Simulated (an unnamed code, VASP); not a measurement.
**Cross-check of Si2O between VASP and the unnamed code**

Wanted: the spread between two codes on one cell, functional and k mesh. Of the first pair: The cell is taken from a series of runs on this material, whose earlier steps may have relaxed, scaled, displaced or heated it; both programs get it as it stands.

Method: plane waves, with VASP 6.6.1 beside it; PBE, in the unnamed code.

### Step 1. The structure

The cell holds 36 atoms: 24 Si and 12 O. Cell: a = 8.679 Å, b = 8.679 Å, c = 8.679 Å, α = 90.0°, β = 90.0°, γ = 90.0°. Kind glass; density_g_cm3 2.2; melt_temperature_k 3200; route random start, relaxed, short melt, two cooling runs, relaxed.

### Step 2. VASP: single point, PBE, pair 1

A single point takes one fixed geometry, so differences don't come from the geometry; what else differs is listed under the comparison.

Lines of VASP's logs that name or quote its potential files are left out.

Input file INCAR:

```
SYSTEM = Si2O
PREC = Accurate
ENCUT = 600
EDIFF = 1E-06
NELM = 120
ISMEAR = -1
SIGMA = 0.03
LREAL = Auto
ALGO = Normal
GGA = PE
NBANDS = 112
LORBIT = 11
LWAVE = .FALSE.
LCHARG = .FALSE.
ISIF = 2
LASPH = .TRUE.
GGA_COMPAT = .FALSE.
EFERMI = MIDGAP
KPAR = 4
```

Input file POSCAR:

```
Si2O
1.0
    8.6787297957      0.0000000000      0.0000000000
    0.0000000000      8.6787297957      0.0000000000
    0.0000000000      0.0000000000      8.6787297957
Si O
24 12
Direct
    0.8404262444      0.8663283848      0.5008049334
    0.1139826146      0.1280772690      0.8036196188
    0.2289908988      0.1891852889      0.0527679297
    0.1009197568      0.8338369311      0.4091691073
    0.8407316374      0.1548684321      0.3791554104
    0.5324016571      0.0438226661      0.2718408809
    0.5768447002      0.8200198608      0.4145938834
    0.6217894250      0.9963499423      0.8263958957
    0.2030635983      0.6802686755      0.0231363308
    0.7040040198      0.5098736053      0.9125627249
    0.1221512568      0.4391310554      0.1276767289
    0.3395235970      0.6881563533      0.3463620418
    0.0390711026      0.8878100167      0.9353394816
    0.7636213166      0.2100455676      0.7278687344
    0.4281839853      0.0118702410      0.0256381749
    0.0617580058      0.0406081502      0.2294475098
    0.2701706682      0.3162311475      0.6559065842
    0.4531359570      0.8942660998      0.6414305682
    0.2414174125      0.4328911954      0.3715943215
    0.3793483399      0.6045854003      0.8422435787
    0.8771882475      0.3990585339      0.2218743043
    0.8277246177      0.8176392872      0.7759316119
    0.3685836316      0.1996612451      0.4282460430
    0.2173194950      0.0164826335      0.5675012746
    0.5415814193      0.5988823519      0.9378478888
    0.3338253910      0.7283135854      0.1584022359
    0.3527424701      0.4284877484      0.7799712051
    0.9499995872      0.9594019610      0.0902897989
    0.7005719924      0.1326241151      0.2515221152
    0.1497161911      0.4229190756      0.5466470254
    0.7569157625      0.4515153277      0.0838944392
    0.3914355504      0.7175664767      0.6932126734
    0.7772220999      0.2364784412      0.5400696887
    0.6821220781      0.3650177305      0.7970072191
    0.8210920310      0.6325441956      0.8311406660
    0.9394363753      0.2078131660      0.7971983584
```

Input file KPOINTS:

```
Automatic mesh
0
Gamma
2 2 2
0 0 0
```

PAW data sets: Si and O (PBE family, release 64).

Launch:

```console
$ mpirun -np 4 vasp_std
```

Numbers of over 12 decimals in the logs are rounded to 6 here.

What it wrote:

```text
[banner, memory and clock lines left out]
running    4 mpi-ranks, on    1 nodes
[...]
LDA part: xc-table for (Slater+PW92), standard interpolation
 POSCAR, INCAR and KPOINTS ok, starting setup
[...]
entering main loop
       N       E                     dE             d eps       ncg     rms          rms(c)
DAV:   1     0.916348251924E+03    0.91635E+03   -0.79799E+04  1792   0.145E+03
DAV:   2    -0.130902481840E+03   -0.10473E+04   -0.99643E+03  2208   0.265E+02
DAV:   3    -0.242672734620E+03   -0.11177E+03   -0.11048E+03  2104   0.891E+01
DAV:   4    -0.245597993210E+03   -0.29253E+01   -0.29116E+01  2168   0.155E+01
[...]
DAV:  16    -0.224309995370E+03   -0.32435E-05   -0.61108E-05  2144   0.283E-02    0.175E-02
DAV:  18    -0.224309999343E+03    0.10330E-05   -0.15877E-05  2320   0.179E-02    0.556E-03
DAV:  19    -0.224309999821E+03   -0.47767E-06   -0.79159E-06  1832   0.881E-03
   1 F= -.22431000E+03 E0= -.22430871E+03  d E =-.257620E-02
```

Hardware: 4 MPI ranks of AMD EPYC 9R45 (Zen 5), shared host.

Parts of OUTCAR (step 2):

```text
  Total        5.9993078      3.2074997      3.1255479      4.1347895      4.4050528      4.1948116
  in kB       14.7042618      7.8615595      7.6606963     10.1343404     10.7967538     10.2814542
  external PRESSURE =      10.0755059 kB  Pullay stress =       0.0000000 kB

 POSITION                                       TOTAL-FORCE (eV/Angst)
 -----------------------------------------------------------------------------------
      7.29383      7.51863      4.34635         0.004780     -0.000406      0.007456
      0.98922      1.11155      6.97440         0.024372      0.008271      0.011811
      1.98735      1.64189      0.45796         0.006057     -0.016223     -0.019189
      0.87586      7.23665      3.55107        -0.014315      0.005211      0.016593
      7.29648      1.34406      3.29059         0.013798      0.017120     -0.014249
      4.62057      0.38033      2.35923         0.001274     -0.006704     -0.013331
      5.00628      7.11673      3.59815        -0.014691      0.007190      0.015813
      5.39634      8.64705      7.17207        -0.017566     -0.004833     -0.005426
      1.76233      5.90387      0.20079        -0.022968     -0.006506     -0.037257
      6.10986      4.42506      7.91989         0.005247     -0.010269      0.017820
      1.06012      3.81110      1.10807        -0.016055      0.002974      0.030181
      2.94663      5.97232      3.00598         0.007704      0.001285      0.087985
      0.33909      7.70506      8.11756         0.002197     -0.001465     -0.065932
      6.62726      1.82293      6.31698        -0.034218      0.034813      0.017631
[...]
-----------------------------------------------------------------------------------
    total drift:                                0.000323     -0.008394     -0.007331

  FREE ENERGIE OF THE ION-ELECTRON SYSTEM (eV)
  ---------------------------------------------------
  free  energy   TOTEN  =      -224.3099998209 eV

  energy  without entropy=     -224.3074236193  energy(sigma->0) =     -224.30871172

[... 3 further parts left out ...]
[key lines of the parts left out:]
E-fermi :   4.3111
```

The run ends at a pressure of 1.01 GPa, with forces up to 0.11 eV/Å.

### Step 3. The unnamed code: single point, PBE, pair 1

The unnamed code runs on its PAW soft_1 files.

The same cell, functional, mesh and smearing now go to the unnamed code, which takes its cutoff from its data sets.

Input file input.yaml:

```yaml
crystal:
  lattice:
    - [8.6787297957, 0.0, 0.0]
    - [0.0, 8.6787297957, 0.0]
    - [0.0, 0.0, 8.6787297957]
  atoms:
    - { symbol: Si, position: [0.8404262444, 0.8663283848, 0.5008049334] }
    - { symbol: Si, position: [0.1139826146, 0.128077269, 0.8036196188] }
    - { symbol: Si, position: [0.2289908988, 0.1891852889, 0.0527679297] }
    - { symbol: Si, position: [1.1009197568, 0.8338369311, 0.4091691073] }
    - { symbol: Si, position: [0.8407316374, 0.1548684321, 0.3791554104] }
    - { symbol: Si, position: [0.5324016571, 0.0438226661, 0.2718408809] }
    - { symbol: Si, position: [0.5768447002, 0.8200198608, 0.4145938834] }
    - { symbol: Si, position: [0.621789425, 0.9963499423, -0.1736041043] }
    - { symbol: Si, position: [0.2030635983, 0.6802686755, 0.0231363308] }
    - { symbol: Si, position: [0.7040040198, 0.5098736053, 0.9125627249] }
    - { symbol: Si, position: [0.1221512568, 0.4391310554, 1.1276767289] }
    - { symbol: Si, position: [0.339523597, 0.6881563533, 0.3463620418] }
    - { symbol: Si, position: [0.0390711026, 0.8878100167, 0.9353394816] }
    - { symbol: Si, position: [0.7636213166, 1.2100455676, 0.7278687344] }
    - { symbol: Si, position: [0.4281839853, 1.011870241, 1.0256381749] }
    - { symbol: Si, position: [0.0617580058, 0.0406081502, 0.2294475098] }
    - { symbol: Si, position: [0.2701706682, 0.3162311475, 0.6559065842] }
    - { symbol: Si, position: [0.453135957, 0.8942660998, 0.6414305682] }
    - { symbol: Si, position: [0.2414174125, 0.4328911954, 0.3715943215] }
    - { symbol: Si, position: [0.3793483399, 0.6045854003, 0.8422435787] }
    - { symbol: Si, position: [-0.1228117525, 0.3990585339, 1.2218743043] }
    - { symbol: Si, position: [-0.1722753823, 0.8176392872, 0.7759316119] }
    - { symbol: Si, position: [0.3685836316, 0.1996612451, 0.428246043] }
    - { symbol: Si, position: [0.217319495, 1.0164826335, 0.5675012746] }
    - { symbol: O, position: [0.5415814193, 0.5988823519, 0.9378478888] }
    - { symbol: O, position: [0.333825391, 0.7283135854, 0.1584022359] }
    - { symbol: O, position: [0.3527424701, 0.4284877484, 0.7799712051] }
    - { symbol: O, position: [-0.0500004128, 0.959401961, 1.0902897989] }
    - { symbol: O, position: [-0.2994280076, 0.1326241151, 0.2515221152] }
    - { symbol: O, position: [0.1497161911, 0.4229190756, 0.5466470254] }
    - { symbol: O, position: [0.7569157625, 0.4515153277, 0.0838944392] }
    - { symbol: O, position: [0.3914355504, 0.7175664767, 0.6932126734] }
    - { symbol: O, position: [0.7772220999, 0.2364784412, 0.5400696887] }
    - { symbol: O, position: [0.6821220781, 0.3650177305, -0.2029927809] }
    - { symbol: O, position: [0.821092031, 0.6325441956, 0.831140666] }
    - { symbol: O, position: [-0.0605636247, 1.207813166, 0.7971983584] }
kpoints:
  mp_grid: { grid: [2, 2, 2] }
scf:
  occupations: { method: fermi_dirac, width: 0.03 }
  n_extra_bands: 32
hamiltonian:
  xc: pbe
  pseudopotentials: { kind: paw, paw: { folder: soft_1 } }
output:
  forces: true
  stress: true
  dos:
    projected:
      site_lists:
        Si: [0, 1, 2, 3, 4, 5, 6, 7, 8, 9, 10, 11, 12, 13, 14, 15, 16, 17, 18, 19, 20, 21, 22, 23]
        O: [24, 25, 26, 27, 28, 29, 30, 31, 32, 33, 34, 35]
    de: 0.05
    e_range: [-30, 12]
    method: { smearing: { sigma: 0.15, scheme: gaussian } }
  write_density: true
  write_potential: true
  elf: true
  volumetric_format: npy
```

Launch:

```console
$ dft run input.yaml --threads 8 --pin off --max-ram 23552MiB --backend cpu --events-out ev --progress --plain --runs-dir out
```

What it wrote:

```text
scf.n_extra_bands = 32 over 84 filled bands (N_el = 168.0): the run solves 116 bands
Engine: dft, aarch64-unknown-linux-gnu
Pseudopotentials: kind: paw
Pseudopotential: Si, paw, valence charge 4, recommended cutoff 420 eV (normal), soft_1/Si.paw
Pseudopotential: O, paw, valence charge 6, recommended cutoff 420 eV (normal), soft_1/O.paw
Functional definition: PBE
  parameter kappa = 0.804
  parameter beta = 0.066725
  exchange = pbe_x(kappa = kappa, mu = beta*pi^2/3)
  correlation = pbe_c(beta = beta)
Crystal: 36 atoms, lattice volume = 653.685 Å³
Basis set: ecut = 420 eV, 12893 PW (Γ), exchange–correlation on 120×120×120 points (8 copies of the dense FFT grid, shifted against one another)
Bands: 116, of which v1, the nominal top of the filled ones, is band 84 counted from 1 (83 counted from 0)
Symmetry: 1 space group operations
Space group: P1 (ITA 1), of the structure as read, at distance tolerance 8.7e-5 Å
k-points: 8
Non-local potential: Si, projectors of the file, l = 0: 2, l = 1: 2, l = 2: 1
Non-local potential: O, projectors of the file, l = 0: 2, l = 1: 2, l = 2: 1
PAW form: soft (Blöchl's): semilocal exchange-correlation on the pseudo side does not see the compensation charge
PAW one-centre angular grid: Si, 110 points (default); XC on 64 Gauss nodes
PAW one-centre angular grid: O, 110 points (default); XC on 64 Gauss nodes
Initial density: superposition of atomic densities (chi_scale 0.1, normalization cell, long waves 77 % of neutral atoms (reshape's long-wave potential 1.77 eV rms, cloud 1.77 Å wide))
Initial wavefunctions: pseudopotential atomic-orbital guess
Functional: x = pbe(κ = 0.804, μ = 0.219515), c = pbe(β = 0.066725)
SCF iter   1: F=—  HF=-22080.653167 eV  |F-HF|=—  |Δ(HF+E_count)|=         —  Δρ=5.16e-2  dr2=2.90e1  ethr=3.10e-3  ⟨swp⟩=8.4  Hψ=5291  notcnv=0  defer=95
preconditioner: auto → Resta (q_TF=auto, 2.175 Å⁻¹)  ε∞=5.5  [insulator: Δε(μ)=0.222 eV  Ē_g=8.248 eV  σ=0.030 eV  W_gap=0.95  n_scr=122 (ndim 8)  ℏωp=17.4 eV  f_vac=0.050  D(μ)=0.74/eV (n_scr^D=0)  ε∞_Penn≈5.5]
SCF iter   2: F=—  HF=-22075.516124 eV  |F-HF|=—  |Δ(HF+E_count)|=    5.14e0  Δρ=2.85e-2  dr2=8.50e0  ethr=3.10e-3  ⟨swp⟩=3.0  Hψ=1769  notcnv=0  defer=201
SCF iter   3: F=—  HF=-22073.704721 eV  |F-HF|=—  |Δ(HF+E_count)|=    1.81e0  Δρ=1.46e-2  dr2=1.25e0  ethr=3.10e-3  ⟨swp⟩=3.1  Hψ=1417  notcnv=0  defer=201
SCF iter   4: F=—  HF=-22073.453522 eV  |F-HF|=—  |Δ(HF+E_count)|=   2.51e-1  Δρ=3.81e-3  dr2=1.38e-1  ethr=7.43e-4  ⟨swp⟩=3.2  Hψ=1838  notcnv=0  defer=192
SCF iter   5: F=—  HF=-22073.462571 eV  |F-HF|=—  |Δ(HF+E_count)|=   9.05e-3  Δρ=2.16e-3  dr2=3.73e-2  ethr=8.20e-5  ⟨swp⟩=2.4  Hψ=1443  notcnv=0  defer=192
SCF iter   6: F=—  HF=-22073.466867 eV  |F-HF|=—  |Δ(HF+E_count)|=   4.30e-3  Δρ=9.21e-4  dr2=6.75e-3  ethr=2.22e-5  ⟨swp⟩=2.0  Hψ=1472  notcnv=0  defer=192
SCF iter   7: F=—  HF=-22073.470064 eV  |F-HF|=—  |Δ(HF+E_count)|=   3.20e-3  Δρ=2.12e-4  dr2=6.02e-4  ethr=4.02e-6  ⟨swp⟩=2.0  Hψ=1412  notcnv=0  defer=192
SCF iter   8: F=—  HF=-22073.470982 eV  |F-HF|=—  |Δ(HF+E_count)|=   9.18e-4  Δρ=1.37e-4  dr2=1.55e-4  ethr=3.58e-7  ⟨swp⟩=2.0  Hψ=1372  notcnv=0  defer=192
SCF iter   9: F=—  HF=-22073.471064 eV  |F-HF|=—  |Δ(HF+E_count)|=   8.18e-5  Δρ=7.72e-5  dr2=3.88e-5  ethr=9.22e-8  ⟨swp⟩=2.0  Hψ=1371  notcnv=0  defer=192
SCF iter  10: F=—  HF=-22073.470827 eV  |F-HF|=—  |Δ(HF+E_count)|=   2.37e-4  Δρ=1.95e-5  dr2=3.74e-6  ethr=2.31e-8  ⟨swp⟩=2.0  Hψ=1552  notcnv=0  defer=192
SCF iter  11: F=—  HF=-22073.470832 eV  |F-HF|=—  |Δ(HF+E_count)|=   4.85e-6  Δρ=1.12e-5  dr2=8.22e-7  ethr=2.23e-9  ⟨swp⟩=2.0  Hψ=1360  notcnv=0  defer=192
SCF iter  12: F=—  HF=-22073.470832 eV  |F-HF|=—  |Δ(HF+E_count)|=   3.23e-7  Δρ=4.61e-6  dr2=1.59e-7  ethr=4.89e-10  ⟨swp⟩=2.0  Hψ=1382  notcnv=0  defer=192
SCF iter  13: F=-22073.470832 eV  HF=-22073.470832 eV  |F-HF|=1.73e-8  |Δ(HF+E_count)|=   1.02e-7  Δρ=1.28e-6  dr2=1.58e-8  ethr=5.95e-11  ⟨swp⟩=21.8  Hψ=9380  notcnv=0
SCF 1 converged in 13 iterations: F = -22073.470832 eV  dr2 = 1.58e-8
  greatest PAW one-centre occupation: 0.868 electrons in one spin orbital (limit 2), on the O atom at site 25 (counted from 0), in its partial waves of l = 0
SCF converged after 13 iterations
Free energy (F): -22073.470832 eV
Harris-Foulkes:  -22073.470832 eV  (|F-HF|=1.73e-8)
Internal energy: -22073.468326 eV  (E = F + TS)
E sigma→0 (E₀):  -22073.469579 eV
Entropy (-TS):   -0.002507 eV (-0.070 meV/atom)
Fermi energy:    5.027686 eV
--- Per-component energies (eV) ---
  E_band       = -437.641245
  E_kinetic    = 3039.837973
  E_local      = -8441.941581  (includes V_loc(G=0)·N_el)
  E_nonlocal   = 1165.847446
  E_hartree    = 3302.967130
  E_xc         = -2213.897260
  E_vxc        = -2241.636583  (∫ρ·V_xc dr)
  E_paw        = -14234.991215  (= ΣΔE_a)
  E_vpaw       = -565.692770  (= ΣTr[D̂ρ^β])
  E_aug_tail   = 0.010494  (compensation charges beyond the density's cutoff)
  E_ewald      = -4691.301313
  E_smearing   = -0.002507  (= −TS)
  E_closure    = 0.000000  (closes the sum)
  Σ components = -22073.470832   (vs F -22073.470832, Δ=0.00e0)
--- Forces (eV/Å), atoms counted from 1 ---
  atom   1  Si     0.00757793     0.00439027     0.00682157
  atom   2  Si    -0.00795028     0.01174934     0.00148636
  atom   3  Si     0.00836132    -0.02013355    -0.00967305
  atom   4  Si    -0.01693347    -0.00174149     0.01398158
  atom   5  Si    -0.03544279     0.01318403     0.00181330
  atom   6  Si     0.03644226     0.00930185    -0.00214098
  atom   7  Si    -0.00879906    -0.00061752     0.01350458
  atom   8  Si    -0.01857197    -0.00861717    -0.00117338
  atom   9  Si    -0.01347161     0.00438936     0.01071808
  atom  10  Si     0.00278369     0.01140187    -0.00446172
  atom  11  Si    -0.01349853     0.00330002     0.02235952
  atom  12  Si    -0.00138211     0.00746437     0.02897885
  atom  13  Si    -0.01017943     0.02412026    -0.00941297
  atom  14  Si     0.00500197     0.03901009     0.00005367
  atom  15  Si     0.00020185     0.01885523    -0.00397273
  atom  16  Si    -0.01457624     0.02978755     0.00189925
  atom  17  Si     0.01086425    -0.02239901     0.01358180
  atom  18  Si    -0.01043235    -0.00243047    -0.01475559
  atom  19  Si     0.01087175     0.00461268    -0.01781190
  atom  20  Si    -0.01244603     0.01545425    -0.02742275
  atom  21  Si     0.02104188     0.00090674    -0.01769035
  atom  22  Si     0.01567838    -0.00070608    -0.00813371
  atom  23  Si    -0.00913403     0.00138264    -0.01399061
  atom  24  Si     0.00847423     0.00238869     0.00919639
[...]
atom  29  O     -0.00112695    -0.00446554     0.01318637
  atom  30  O     -0.00346747     0.03013684    -0.01930314
  atom  31  O     -0.00651834    -0.01718022    -0.00188501
  atom  32  O     -0.00857152    -0.00595111     0.01746451
  atom  33  O      0.01193092    -0.01437571    -0.00511907
  atom  34  O      0.00718881    -0.02368209     0.01632534
  atom  35  O     -0.00606899    -0.00785587     0.01136887
  atom  36  O      0.01319160    -0.01081962    -0.02581650
  max |Σ_I F_I| component: 2.43e-5 eV/Å
--- Stress (GPa, compression-positive) ---
        1.533027       1.009334       0.989652
        1.009334       0.874483       1.077798
        0.989651       1.077799       0.779498
  P = ⅓ Tr σ = 1.0623 GPa (10.623 kbar)
--- Band table (eV; the first three rows and the last of 8) ---
  k-point 0: bands = [... 80 lower, 3.9415, 4.1214, 4.4402, 4.7705, 5.1332, 5.6331, 6.0624, 6.3785, ... 28 higher]
  k-point 1: bands = [... 80 lower, 4.0473, 4.1441, 4.4923, 4.6099, 5.3256, 5.6821, 6.0774, 6.5396, ... 28 higher]
  k-point 2: bands = [... 80 lower, 3.9627, 4.0899, 4.2048, 4.8426, 5.2061, 5.8993, 6.0251, 6.4128, ... 28 higher]
  k-point 7: bands = [... 80 lower, 4.0550, 4.2268, 4.3626, 4.8260, 5.6405, 5.9687, 6.2351, 6.4145, ... 28 higher]
```

Wall time 9.1 s (8 threads of Arm Neoverse V2, shared host); peak memory 2.9 GiB.

### Step 4. Side by side

Known differences besides the potentials themselves: the cutoff is 420 eV in the unnamed code and 600 eV in VASP (PREC = Accurate, projectors in real space). Total energies have different zeros and are not compared.

Compared:

| quantity | unnamed code | VASP | difference |
| --- | --- | --- | --- |
| pressure (GPa) | 1.06 | 1.01 | +0.05 |
| gap on the k mesh (eV) | 0.212 | 0.210 | +0.002 |

Forces on 8 of the 36 atoms, those with the largest forces and the largest differences (eV/Å; atoms numbered as in POSCAR):

| atom | unnamed code x, y, z | VASP x, y, z |
| --- | --- | --- |
| Si12 | -0.001, 0.007, 0.029 | 0.008, 0.001, 0.088 |
| Si13 | -0.010, 0.024, -0.009 | 0.002, -0.001, -0.066 |
| Si16 | -0.015, 0.030, 0.002 | 0.004, 0.049, 0.043 |
| Si17 | 0.011, -0.022, 0.014 | 0.029, -0.098, 0.039 |
| Si19 | 0.011, 0.005, -0.018 | 0.026, 0.022, -0.070 |
| Si20 | -0.012, 0.015, -0.027 | -0.058, 0.006, 0.016 |
| O28 | 0.005, -0.049, 0.026 | -0.023, -0.046, 0.039 |
| O30 | -0.003, 0.030, -0.019 | -0.048, 0.053, -0.018 |

The forces differ by 20 meV/Å r.m.s., which is 78.5 % of the r.m.s. force of 0.026 eV/Å (both taken over all components). A gap on the mesh is an upper bound, since the band edges may lie between its points.

(Continued in part 2 of 2.)

[Lines on the potential files, build, host, timing and source positions are cut from VASP's logs without a mark.]

[Logs are printed without paths, hosts, clocks, repeated set-up lines and the standing remarks that a program may print on its own settings, such as how far it seeks lower states.]

[Hosts, paths, dates, database ids (printed as entryN), source tags and the programs' standing remarks are cut or masked in the printed files.]

[VASP runs that did not converge can be left out without a line of their own.]
